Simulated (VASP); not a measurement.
Input:

```
CELL_PARAMETERS angstrom
      0.00000     3.11288     3.11288
      3.11288     0.00000     3.11288
      3.11288     3.11288     0.00000
ATOMIC_POSITIONS crystal
  Ba 0.00000 0.00000 0.00000
  F  0.25000 0.25000 0.25000
  F  0.75000 0.75000 0.75000
```

Method: r2SCAN meta-GGA, VASP's PBE PAW potentials (set 64) (plane waves; VASP 6.6.1). Numerical set-up: 600 eV cut-off, 6×6×6 Γ-centred mesh, Gaussian smearing of 0.050 eV, potentials Ba_sv F.

Energy and stress use the plane-wave basis of the starting cell.

The ions, cell shape and volume at an external pressure of 5.0 GPa are relaxed. Give the cell that the relaxation ends in.

```
CELL_PARAMETERS angstrom
      0.00000     3.04108     3.04108
      3.04108     0.00000     3.04108
      3.04108     3.04108     0.00000
ATOMIC_POSITIONS crystal
  Ba 0.00000 0.00000 0.00000
  F  0.25000 0.25000 0.25000
  F  0.75000 0.75000 0.75000
```
Space group Fm-3m (225), at a tolerance of 0.03 Å.

How do energy and volume change from the first to the last step?

The energy (σ→0) changes by +19.8 meV/atom and the volume by -6.8 %, in 3 ionic steps.

| step | E(σ→0) (eV) | max force (eV/Å) | pressure (GPa) | volume (Å³) |
|---|---|---|---|---|
| 1 | -45.0690 | 0.000 | -0.02 | 60.33 |
| 2 | -44.9629 | 0.000 | 7.00 | 55.00 |
| 3 | -45.0097 | 0.000 | 5.01 | 56.25 |

The compound is BaF2 in the fluorite structure. This run relaxes it under an external pressure of 5 GPa. Symmetry was kept, so distortions that lower it aren't found.
